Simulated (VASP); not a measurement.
Consider the following.

```xyz
14
Lattice="2.4923 0.0000 0.0000 0.0000 4.0283 0.0000 0.0000 0.0000 30.0026" Properties=species:S:1:pos:R:3 pbc="T T T"
Co     1.2461     2.0141     8.8608
Co     0.0000     0.0000     8.2350
Co     0.0000     2.0141    11.0294
Co     1.2461     0.0000    10.3117
Co     1.2461     2.0141    13.1979
Co     0.0000     0.0000    12.4803
Co     0.0000     2.0141    15.3649
Co     1.2461     0.0000    14.6377
Co     1.2461     2.0141    17.5222
Co     0.0000     0.0000    16.8047
Co     0.0000     2.0141    19.6909
Co     1.2461     0.0000    18.9732
Co     1.2461     2.0141    21.7676
Co     0.0000     0.0000    21.1417
```
Starting moments (μB, in the order of the record's atoms Co Co Co Co Co Co Co Co Co Co Co Co Co Co): 1.8 1.8 1.8 1.8 1.8 1.8 1.8 1.8 1.8 1.8 1.8 1.8 1.8 1.8.

All values below come from PBE GGA, VASP's PBE PAW potentials (set 64) (plane waves; VASP). Numerical set-up: PREC = Normal, 400 eV cut-off, 11×7×1 Γ-centred mesh, first-order Methfessel-Paxton smearing of 0.10 eV, potentials Co.

Q: What does the run give for the cell moment, energy per atom (σ→0), band gap (on the k-mesh) with the smallest direct gap where there is one?

A: 
| Property | Value |
|---|---|
| band gap (on the k-mesh) | none (metal, semimetal or under 0.01 eV) |
| cell moment | 23.06 μB |
| energy per atom (σ→0) | -6.834 eV/atom |

Q: Give the moment on each site (PAW-sphere projection).

A: 
```
site  moment (μB)
----  -----------
Co1          1.69
Co2          1.80
Co3          1.65
Co4          1.64
Co5          1.62
Co6          1.61
Co7          1.62
Co8          1.62
Co9          1.61
Co10         1.62
Co11         1.64
Co12         1.65
Co13         1.80
Co14         1.69
```

Total energies compare only between runs with the same potentials, cut-off and functional.

The cell is a thin slab with vacuum, built from Co (hcp): (100) face.
